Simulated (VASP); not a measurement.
# CsLi3 (Pm-3m) in VASP: further runs

The runs below take CsLi3 through single point, with PBEsol.

Program: VASP 6.6.1. These are calculated values, not measurements. Logs are shortened: lines on timing, memory, paths and dates and some standing lists are left out, and cuts for length are marked.

### 1 The cell of the first run

Symmetry: Pm-3m, No. 221, cubic system. The conventional cell has a = 5.345 Å, b = 5.345 Å, c = 5.345 Å, α = 90.00°, β = 90.00°, γ = 90.00°. Within 5.0 Å of Cs (site symmetry m-3m) lie 12 Li at 3.78 Å. Within 5.0 Å of Li (site symmetry 4/mmm) lie 4 Cs at 3.78 Å and 8 Li at 3.78 Å.

### 2 Single point, PBEsol

INCAR reads:

```
SYSTEM = CsLi3
ALGO     = Normal         ! electronic algorithm
EDIFF    = 1E-6           ! SCF threshold, eV
ENCUT    = 520            ! plane-wave cutoff, eV
GGA      = PS             ! functional
ISIF     = 2              ! what is computed and relaxed
ISMEAR   = 1              ! smearing method
LASPH    = .True.         ! aspherical terms in the spheres
LCHARG   = .True.         ! write CHGCAR
LELF     = .True.         ! ELF
LREAL    = .False.        ! projectors in reciprocal space
LVHAR    = .True.       
LWAVE    = .False.        ! write WAVECAR
NBANDS   = 17             ! bands
NELM     = 100            ! most SCF steps
PREC     = Accurate       ! precision mode
SIGMA    = 0.1            ! smearing width, eV
```

KPOINTS reads:

```
k-points
0
Gamma
  7 7 7
  0 0 0
```

POSCAR reads:

```
CsLi3
1.0
    5.3448082633      0.0000000000      0.0000000000
    0.0000000000      5.3448082633      0.0000000000
    0.0000000000      0.0000000000      5.3448082633
Cs Li
1 3
Direct
    0.0000000000      0.0000000000      0.0000000000
    0.0000000000      0.5000000000      0.5000000000
    0.5000000000      0.0000000000      0.5000000000
    0.5000000000      0.5000000000      0.0000000000
```

Potentials or basis: VASP PAW PBE potentials, release 64 (Cs_sv, Li_sv).

The run is started by

```bash
> cat potpaw_PBE.64/Cs_sv/POTCAR potpaw_PBE.64/Li_sv/POTCAR > POTCAR
> mpirun -np 1 vasp_std > vasp.out
```

OUTCAR:

```text
SYSTEM = CsLi3
   EDIFF = 1E-6
   ENCUT = 520
   GGA = PS
   ISIF = 2
   ISMEAR = 1
   LASPH = .True.
   LREAL = .False.
   NELM = 100
   PREC = Accurate

 ion  position               nearest neighbor table
   1  0.000  0.000  0.000-
   2  0.000  0.500  0.500-
   3  0.500  0.000  0.500-
   4  0.500  0.500  0.000-

  LATTYP: Found a simple cubic cell.
 ALAT       =     5.3448082633

  Lattice vectors:

 A1 = (   5.3448082633,   0.0000000000,   0.0000000000)
 A2 = (   0.0000000000,   5.3448082633,   0.0000000000)
 A3 = (   0.0000000000,   0.0000000000,   5.3448082633)

Analysis of symmetry for initial positions (statically):
=====================================================================
 Subroutine PRICEL returns:
 Original cell was already a primitive cell.

 Routine SETGRP: Setting up the symmetry group for a
 simple cubic supercell.

 Subroutine GETGRP returns: Found 48 space group operations
 (whereof 48 operations were pure point group operations)
 out of a pool of 48 trial point group operations.

The static configuration has the point symmetry O_h .

Analysis of symmetry for dynamics (positions and initial velocities):
=====================================================================
 Subroutine PRICEL returns:
 Original cell was already a primitive cell.

 Routine SETGRP: Setting up the symmetry group for a
 simple cubic supercell.

 Subroutine GETGRP returns: Found 48 space group operations
 (whereof 48 operations were pure point group operations)
 out of a pool of 48 trial point group operations.

The dynamic configuration has the point symmetry O_h .

 Subroutine INISYM returns: Found 48 space group operations
 (whereof 48 operations are pure point group operations),
 and found     1 'primitive' translations

----------------------------------------------------------------------------------------

                                     Primitive cell

  volume of cell :     152.6850

  direct lattice vectors                    reciprocal lattice vectors
     5.344808263  0.000000000  0.000000000     0.187097451  0.000000000  0.000000000
     0.000000000  5.344808263  0.000000000     0.000000000  0.187097451  0.000000000
     0.000000000  0.000000000  5.344808263     0.000000000  0.000000000  0.187097451

  length of vectors
     5.344808263  5.344808263  5.344808263     0.187097451  0.187097451  0.187097451

  position of ions in fractional coordinates (direct lattice)
     0.000000000  0.000000000  0.000000000
     0.000000000  0.500000000  0.500000000
     0.500000000  0.000000000  0.500000000
     0.500000000  0.500000000  0.000000000

  ion indices of the primitive-cell ions
   primitive index   ion index
                 1           1
                 2           2
                 3           3
                 4           4

----------------------------------------------------------------------------------------

 KPOINTS: k-points

Automatic generation of k-mesh.
 Grid dimensions read from file:
 generate k-points for:    7    7    7

 Generating k-lattice:

  Cartesian coordinates                     Fractional coordinates (reciprocal lattice)
     0.026728207  0.000000000  0.000000000     0.142857143  0.000000000  0.000000000
     0.000000000  0.026728207  0.000000000     0.000000000  0.142857143  0.000000000
     0.000000000  0.000000000  0.026728207     0.000000000  0.000000000  0.142857143

  Length of vectors
     0.026728207  0.026728207  0.026728207

  Shift w.r.t. Gamma in fractional coordinates (k-lattice)
     0.000000000  0.000000000  0.000000000

 Subroutine IBZKPT returns following result:
 ===========================================

 Found     20 irreducible k-points:

 Following reciprocal coordinates:
            Coordinates               Weight
  0.000000  0.000000  0.000000      1.000000
  0.142857  0.000000  0.000000      6.000000
  0.285714  0.000000  0.000000      6.000000
  0.428571  0.000000  0.000000      6.000000
  0.142857  0.142857  0.000000     12.000000
  0.285714  0.142857  0.000000     24.000000
[... 12 lines left out ...]
  0.428571  0.428571  0.285714     24.000000
  0.428571  0.428571  0.428571      8.000000
   k-points           NKPTS =     20   k-points in BZ     NKDIM =     20   number of bands    NBANDS=     17
   number of dos      NEDOS =    301   number of ions     NIONS =      4
   total plane-waves  NPLWV =  64000
   dimension x,y,z NGX =    40 NGY =   40 NGZ =   40
   dimension x,y,z NGXF=    80 NGYF=   80 NGZF=   80
   ions per type =               1   3
   NGX,Y,Z   is equivalent  to a cutoff of  12.44, 12.44, 12.44 a.u.
   NGXF,Y,Z  is equivalent  to a cutoff of  24.88, 24.88, 24.88 a.u.
 SYSTEM =  CsLi3
   PREC   = accura    normal or accurate (medium, high low for compatibility)
   ISTART =      0    job   : 0-new  1-cont  2-samecut
   ICHARG =      2    charge: 1-file 2-atom 10-const
   ISPIN  =      1    spin polarized calculation?
[... 105 lines left out ...]
[... 9 lines left out ...]
     16       4.5335      0.00000
     17       4.8342      0.00000

 k-point     5 :       0.1429    0.1429    0.0000
  band No.  band energies     occupation
      1     -46.3728      2.00000
      2     -46.3718      2.00000
      3     -46.3718      2.00000
      4     -22.2116      2.00000
      5      -9.0825      2.00000
      6      -9.0814      2.00000
[... 9 lines left out ...]
     16       5.0712      0.00000
     17       5.3641      0.00000

 k-point     6 :       0.2857    0.1429    0.0000
  band No.  band energies     occupation
      1     -46.3727      2.00000
      2     -46.3720      2.00000
      3     -46.3718      2.00000
      4     -22.2101      2.00000
      5      -9.1358      2.00000
      6      -9.0756      2.00000
[... 9 lines left out ...]
     16       5.1204      0.00000
     17       5.4039      0.00000

 k-point     7 :       0.4286    0.1429    0.0000
  band No.  band energies     occupation
      1     -46.3725      2.00000
      2     -46.3721      2.00000
      3     -46.3718      2.00000
      4     -22.2090      2.00000
      5      -9.1779      2.00000
      6      -9.0705      2.00000
[... 9 lines left out ...]
     16       4.8758      0.00000
     17       5.2991      0.00000

 k-point     8 :       0.2857    0.2857    0.0000
  band No.  band energies     occupation
      1     -46.3725      2.00000
      2     -46.3720      2.00000
      3     -46.3719      2.00000
      4     -22.2087      2.00000
      5      -9.1301      2.00000
      6      -9.1286      2.00000
[... 9 lines left out ...]
     16       5.3063      0.00000
     17       5.3809      0.00000
[... 123 lines left out ...]
      1     -46.3724      2.00000
      2     -46.3721      2.00000
      3     -46.3719      2.00000
      4     -22.2069      2.00000
      5      -9.1686      2.00000
      6      -9.1215      2.00000
[... 9 lines left out ...]
     16       4.9615      0.00000
     17       5.6528      0.00000

 k-point    16 :       0.4286    0.4286    0.1429
  band No.  band energies     occupation
      1     -46.3723      2.00000
      2     -46.3721      2.00000
      3     -46.3720      2.00000
      4     -22.2058      2.00000
      5      -9.1635      2.00000
      6      -9.1632      2.00000
[... 9 lines left out ...]
     16       5.2432      0.00000
     17       5.5866      0.00000

 k-point    17 :       0.2857    0.2857    0.2857
  band No.  band energies     occupation
      1     -46.3725      2.00000
      2     -46.3720      2.00000
      3     -46.3720      2.00000
      4     -22.2066      2.00000
      5      -9.1217      2.00000
      6      -9.1200      2.00000
[... 9 lines left out ...]
     16       5.0215      0.00000
     17       5.6233      0.00000

 k-point    18 :       0.4286    0.2857    0.2857
  band No.  band energies     occupation
      1     -46.3723      2.00000
      2     -46.3721      2.00000
      3     -46.3720      2.00000
      4     -22.2055      2.00000
      5      -9.1625      2.00000
      6      -9.1161      2.00000
[... 9 lines left out ...]
     16       5.3693      0.00000
     17       5.9761      0.00000

 k-point    19 :       0.4286    0.4286    0.2857
  band No.  band energies     occupation
      1     -46.3722      2.00000
      2     -46.3721      2.00000
      3     -46.3721      2.00000
      4     -22.2043      2.00000
      5      -9.1577      2.00000
      6      -9.1574      2.00000
[... 9 lines left out ...]
     16       5.6222      0.00000
     17       6.1938      0.00000

 k-point    20 :       0.4286    0.4286    0.4286
  band No.  band energies     occupation
      1     -46.3722      2.00000
      2     -46.3721      2.00000
      3     -46.3721      2.00000
      4     -22.2031      2.00000
      5      -9.1531      2.00000
      6      -9.1528      2.00000
[... 9 lines left out ...]
     16       5.8523      0.00000
     17       5.8523      0.00000

------------------------ aborting loop because EDIFF is reached ----------------------------------------

  FORCE on cell =-STRESS in cart. coord.  units (eV):
  Direction    XX          YY          ZZ          XY          YZ          ZX
  --------------------------------------------------------------------------------------
  -------------------------------------------------------------------------------------
  Total       -0.0158660     -0.0158660     -0.0158660     -0.0000000      0.0000000     -0.0000000
  in kB       -0.1664871     -0.1664871     -0.1664871     -0.0000000      0.0000000     -0.0000000
  external PRESSURE =      -0.1664871 kB  Pullay stress =       0.0000000 kB

 VOLUME and BASIS-vectors are now :
 -----------------------------------------------------------------------------
  energy-cutoff  :      520.00
  volume of cell :      152.69
      direct lattice vectors                 reciprocal lattice vectors
     5.344808263  0.000000000  0.000000000     0.187097451  0.000000000  0.000000000
     0.000000000  5.344808263  0.000000000     0.000000000  0.187097451  0.000000000
     0.000000000  0.000000000  5.344808263     0.000000000  0.000000000  0.187097451

 POSITION                                       TOTAL-FORCE (eV/Angst)
 -----------------------------------------------------------------------------------
      0.00000      0.00000      0.00000         0.000000      0.000000      0.000000
      0.00000      2.67240      2.67240         0.000000      0.000000      0.000000
      2.67240      0.00000      2.67240         0.000000      0.000000      0.000000
      2.67240      2.67240      0.00000         0.000000      0.000000      0.000000
 -----------------------------------------------------------------------------------
    total drift:                                0.000000      0.000000     -0.000000

  FREE ENERGIE OF THE ION-ELECTRON SYSTEM (eV)
  ---------------------------------------------------
  free  energy   TOTEN  =        -5.6526840592 eV

  energy  without entropy=       -5.6487771560  energy(sigma->0) =       -5.65138176
```

Wall time 45 s (1 thread of Intel Xeon 6975P-C (Granite Rapids), shared host); peak memory 0.25 GiB.

What came out:

```
Free energy            : -5.6527 eV
Band gap on the k mesh : zero (bands 9 and 10 overlap by 0.70 eV)
```

Levels at points of the mesh, in eV from the Fermi level:
```csv
k point,band 5,band 6,band 7,band 8,band 9,band 10,band 11,band 12,band 13,band 14
"(0.00, 0.00, 0.00)",-9.97,-9.97,-9.97,-2.91,0.69,0.69,1.35,1.35,1.35,3.65
```

Caveat: the cutoff is under 1.25 times the usual one of these potentials, so pressure, stress and relaxed cells hold a basis-set (Pulay) error; the PAW data sets were made with another functional, which shifts forces and pressure a little; spin-orbit coupling is left out, which moves the levels of the heavy elements.

### 3 Single point, PBEsol

This run uses another cell than the first one, of 37.79 Å³/atom.

INCAR reads:

```
ALGO     = Normal         # electronic algorithm
EDIFF    = 1E-6           # SCF threshold, eV
ENCUT    = 520            # plane-wave cutoff, eV
GGA      = PS             # functional
ISIF     = 2              # what is computed and relaxed
ISMEAR   = 1              # smearing method
LASPH    = True           # aspherical terms in the spheres
LCHARG   = False          # write CHGCAR
LREAL    = False          # projectors in reciprocal space
LWAVE    = False          # write WAVECAR
NBANDS   = 17             # bands
NELM     = 100            # most SCF steps
PREC     = Accurate       # precision mode
SIGMA    = 0.1            # smearing width, eV
```

KPOINTS reads:

```
k-points
0
Gamma
  8 8 8
```

POSCAR reads:

```
CsLi3
1.0
    5.3269325169      0.0000000000      0.0000000000
    0.0000000000      5.3269325169      0.0000000000
    0.0000000000      0.0000000000      5.3269325169
Cs Li
1 3
Direct
    0.0000000000      0.0000000000      0.0000000000
    0.0000000000      0.5000000000      0.5000000000
    0.5000000000      0.0000000000      0.5000000000
    0.5000000000      0.5000000000      0.0000000000
```

Potentials or basis: VASP PAW PBE potentials, release 64 (Cs_sv, Li_sv).

The run is started by

```bash
> cat potpaw_PBE.64/Cs_sv/POTCAR potpaw_PBE.64/Li_sv/POTCAR > POTCAR
> mpirun -np 1 vasp_std > vasp.out
```

It took 73 s on 1 thread of Intel Xeon 6975P-C (Granite Rapids), shared host; peak memory 0.27 GiB.

The run converged. Its results:

```yaml
Free_energy: -5.6425 eV
Band_gap_on_the_k_mesh: zero (bands 9 and 10 overlap by 0.73 eV)
```

Levels at points of the mesh, in eV from the Fermi level:
| k point | band 7 | band 8 | band 9 | band 10 | band 11 | band 12 |
| --- | --- | --- | --- | --- | --- | --- |
| (0.00, 0.00, 0.00) | -9.98 | -2.94 | 0.67 | 0.67 | 1.35 | 1.35 |
| (0.50, 0.00, 0.00) | -9.97 | -1.74 | -1.44 | 0.78 | 0.95 | 0.95 |
| (0.50, 0.50, 0.00) | -9.95 | -1.34 | -0.61 | 0.00 | 0.00 | 1.64 |
| (0.50, 0.50, 0.50) | -10.08 | -0.28 | -0.06 | -0.06 | -0.06 | 0.90 |

Caveat: the cutoff is under 1.25 times the usual one of these potentials, so pressure, stress and relaxed cells hold a basis-set (Pulay) error; the PAW data sets were made with another functional, which shifts forces and pressure a little; spin-orbit coupling is left out, which moves the levels of the heavy elements.

### 4 Single point, PBEsol

INCAR reads:

```
SYSTEM = CsLi3
ALGO     = Normal         ! electronic algorithm
EDIFF    = 1E-6           ! SCF threshold, eV
ENCUT    = 520            ! plane-wave cutoff, eV
GGA      = PS             ! functional
ISIF     = 2              ! what is computed and relaxed
ISMEAR   = 1              ! smearing method
LASPH    = .TRUE.         ! aspherical terms in the spheres
LCHARG   = .FALSE.        ! write CHGCAR
LREAL    = .FALSE.        ! projectors in reciprocal space
LWAVE    = .FALSE.        ! write WAVECAR
NBANDS   = 17             ! bands
NELM     = 80             ! most SCF steps
PREC     = Accurate       ! precision mode
SIGMA    = 0.1            ! smearing width, eV
```

KPOINTS reads:

```
k-points
0
G
  8 8 8
  0 0 0
```

POSCAR reads:

```
CsLi3
1.0
    5.3448082633      0.0000000000      0.0000000000
    0.0000000000      5.3448082633      0.0000000000
    0.0000000000      0.0000000000      5.3448082633
Cs Li
1 3
Direct
    0.0000000000      0.0000000000      0.0000000000
    0.0000000000      0.5000000000      0.5000000000
    0.5000000000      0.0000000000      0.5000000000
    0.5000000000      0.5000000000      0.0000000000
```

The run is started by

```bash
> cat potpaw_PBE.64/Cs_sv/POTCAR potpaw_PBE.64/Li_sv/POTCAR > POTCAR
> mpirun -np 1 vasp_std > vasp.out
```

Run time: 66 s. Hardware: 1 thread of Intel Xeon 6975P-C (Granite Rapids), shared host; peak memory 0.27 GiB.

Results (log left out):

```yaml
Free_energy: -5.6431 eV
Band_gap_on_the_k_mesh: zero (bands 9 and 10 overlap by 0.73 eV)
```

Levels at points of the mesh, in eV from the Fermi level:
```tsv
k point	band 5	band 6	band 7	band 8	band 9	band 10	band 11	band 12	band 13	band 14
(0.00, 0.00, 0.00)	-9.97	-9.97	-9.97	-2.92	0.68	0.68	1.35	1.35	1.35	3.65
(0.50, 0.00, 0.00)	-10.10	-9.96	-9.96	-1.72	-1.44	0.80	0.96	0.96	3.06	3.06
(0.50, 0.50, 0.00)	-10.09	-10.09	-9.95	-1.32	-0.59	0.00	0.00	1.65	1.65	3.06
(0.50, 0.50, 0.50)	-10.07	-10.07	-10.07	-0.26	-0.05	-0.05	-0.05	0.89	0.89	0.89
```

Caveat: the cutoff is under 1.25 times the usual one of these potentials, so pressure, stress and relaxed cells hold a basis-set (Pulay) error; the PAW data sets were made with another functional, which shifts forces and pressure a little; spin-orbit coupling is left out, which moves the levels of the heavy elements.

### 5 Single point, PBEsol

This run uses another cell than the first one, of 38.55 Å³/atom.

INCAR reads:

```
PREC = Accurate
ENCUT = 520
EDIFF = 1E-6
ISMEAR = 1
SIGMA = 0.1
LREAL = False
LASPH = True
NELM = 80
ALGO = Normal
ISIF = 2
LWAVE = False
LCHARG = False
GGA = PS
NBANDS = 17
```

KPOINTS reads:

```
regular mesh
0
Gamma
  8 8 8
```

POSCAR reads:

```
CsLi3
1.0
    5.3625652319      0.0000000000      0.0000000000
    0.0000000000      5.3625652319      0.0000000000
    0.0000000000      0.0000000000      5.3625652319
Cs Li
1 3
Direct
    0.0000000000      0.0000000000      0.0000000000
    0.0000000000      0.5000000000      0.5000000000
    0.5000000000      0.0000000000      0.5000000000
    0.5000000000      0.5000000000      0.0000000000
```

The run is started by

```bash
> cat potpaw_PBE.64/Cs_sv/POTCAR potpaw_PBE.64/Li_sv/POTCAR > POTCAR
> mpirun -np 1 vasp_std > vasp.out
```

It took 66 s on 1 thread of Intel Xeon 6975P-C (Granite Rapids), shared host; peak memory 0.26 GiB.

Results (log left out):

```yaml
Free_energy: -5.6431 eV
Band_gap_on_the_k_mesh: zero (bands 9 and 10 overlap by 0.74 eV)
```

Levels at points of the mesh, in eV from the Fermi level:
| k point | band 7 | band 8 | band 9 | band 10 | band 11 | band 12 |
| --- | --- | --- | --- | --- | --- | --- |
| (0.00, 0.00, 0.00) | -9.97 | -2.90 | 0.69 | 0.69 | 1.34 | 1.34 |
| (0.50, 0.00, 0.00) | -9.95 | -1.71 | -1.43 | 0.81 | 0.97 | 0.97 |
| (0.50, 0.50, 0.00) | -9.94 | -1.30 | -0.58 | -0.01 | -0.01 | 1.66 |
| (0.50, 0.50, 0.50) | -10.06 | -0.25 | -0.04 | -0.04 | -0.04 | 0.89 |

Caveat: the cutoff is under 1.25 times the usual one of these potentials, so pressure, stress and relaxed cells hold a basis-set (Pulay) error; the PAW data sets were made with another functional, which shifts forces and pressure a little; spin-orbit coupling is left out, which moves the levels of the heavy elements.

### 6 The runs side by side

| cell | k mesh | gap on the mesh (eV) |
| --- | --- | --- |
| a = 5.345 Å, 4 atoms | 7 × 7 × 7 | none |
| a = 5.327 Å, 4 atoms | 8 × 8 × 8 | none |
| a = 5.345 Å, 4 atoms | 8 × 8 × 8 | none |
| a = 5.363 Å, 4 atoms | 8 × 8 × 8 | none |

Alike in all rows: task single point; level PBEsol; potentials or basis VASP PAW PBE potentials, release 64 (Cs_sv, Li_sv); no spin polarisation; cutoff (eV) 520; smearing methfessel-paxton 0.1 eV.

Caveats: the cutoff is under 1.25 times the usual one of these potentials, so pressure, stress and relaxed cells hold a basis-set (Pulay) error; the PAW data sets were made with another functional, which shifts forces and pressure a little; spin-orbit coupling is left out, which moves the levels of the heavy elements.

Total energies depend on the potentials used, so only differences within one code and one set of settings carry meaning.
